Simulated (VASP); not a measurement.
Here is the system:

```xyz
3
Lattice="1.8695 -3.2381 0.0000 1.8695 3.2381 0.0000 0.0000 0.0000 6.1465" Properties=species:S:1:pos:R:3 pbc="T T T"
Zr     3.7391     0.0000     0.0000
Se     1.8695     1.0794     1.5835
Se     1.8695    -1.0794     4.5630
```

All values below come from PBEsol GGA, VASP's PBE PAW potentials (set 64) (plane waves; VASP). Numerical set-up: 480 eV cut-off, 10×10×6 Γ-centred mesh, Gaussian smearing of 0.050 eV, potentials Zr_sv Se.

Without a dispersion term in the relaxation, distances and binding between the weakly bound layers, chains or molecules are unreliable, and so is what depends on them.

Each row applies one change to this cell, which was relaxed at other settings and keeps the small stress of the first row; at a fixed cut-off the stress holds a Pulay part, so it need not integrate to ΔE exactly. Stress is in GPa, positive when the cell is compressed.

```tsv
change	ΔE (meV/atom)	σxx	σyy	σzz	largest shear component, with its sign (GPa)
none	0.0	-0.18	-0.18	0.09	0.00
isotropic strain of +0.5 % with the ions relaxed	1.0	-0.93	-0.93	-0.24	0.00
isotropic strain of +1.0 % with the ions relaxed	3.0	-1.52	-1.52	-0.33	0.00
isotropic strain of -1.0 % with the ions relaxed	1.6	1.07	1.07	0.38	0.00
isotropic strain of +1.5 % with the ions relaxed	6.2	-2.11	-2.11	-0.47	0.00
isotropic strain of -1.5 % with the ions relaxed	4.1	1.79	1.79	0.68	0.00
isotropic strain of +2.0 % with the ions relaxed	10.3	-2.65	-2.65	-0.54	0.00
isotropic strain of -2.0 % with the ions relaxed	8.0	2.49	2.49	0.98	0.00
isotropic strain of +2.5 % with the ions relaxed	15.4	-3.14	-3.14	-0.56	0.00
isotropic strain of -2.5 % with the ions relaxed	13.2	3.23	3.23	1.35	0.00
isotropic strain of +3.0 % with the ions relaxed	21.4	-3.62	-3.62	-0.60	0.00
isotropic strain of -3.0 % with the ions relaxed	19.7	4.08	4.08	1.81	0.00
```

Failed runs are left out, and for metals the shear rows, which the mesh's noise covers.

The compound is ZrSe2 in the 1T layered structure.
